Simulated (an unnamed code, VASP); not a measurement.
# Two plane-wave programs on Te2Pt

```
Pt Te
1.0
     3.97372    0.00000    0.00000
    -1.98686    3.44134    0.00000
     0.00000    0.00000   23.13251
Pt Te
2 4
Direct
  0.00000 0.00000 0.25540
  0.88889 0.11111 0.51246
  0.33333 0.66667 0.31628
  0.66667 0.33333 0.19453
  0.22222 0.77778 0.57333
  0.55556 0.44444 0.45158
```

Alike in both runs: task single point; functional r2SCAN; dispersion D3(BJ); k mesh 9 × 9 × 1; occupations gaussian, width 0.05 eV; no spin polarisation.

```csv
,VASP,unnamed code
version,VASP 6.6.1,unnamed code
potentials or method,"VASP PAW PBE potentials, release 64 (Pt, Te)","scalar-relativistic, plane waves, PAW"
plane-wave cutoff (eV),440,500
valence electrons in the cell,44,100
```

```tsv
	VASP	unnamed code	unnamed code less VASP
gap on the k mesh at the Fermi level (eV)	0.06	0.06	+0.002
rms of the force components (eV/Å)	0.134	0.135	+0.0009
```

VASP's potentials were made for PBE, not for r2SCAN. VASP's potentials hold 44 valence electrons a cell and the unnamed code's 100, so a difference there can come from the potentials and not from the codes. The unnamed code's warnings: dispersion damping borrowed.

Neither program's run includes spin-orbit coupling.

Cost of the runs:

- unnamed code: 23 s of wall time on 2 threads of an AMD EPYC 9R45 (Zen 5), started by `dft run input.yaml --threads 2 --pin off --max-ram 6144MiB --backend cpu --events-out ev --progress --plain --runs-dir out`.

Each run was timed once on a host shared with other jobs, which can slow it. A run may also have computed things that aren't shown. The unnamed code was a development build.
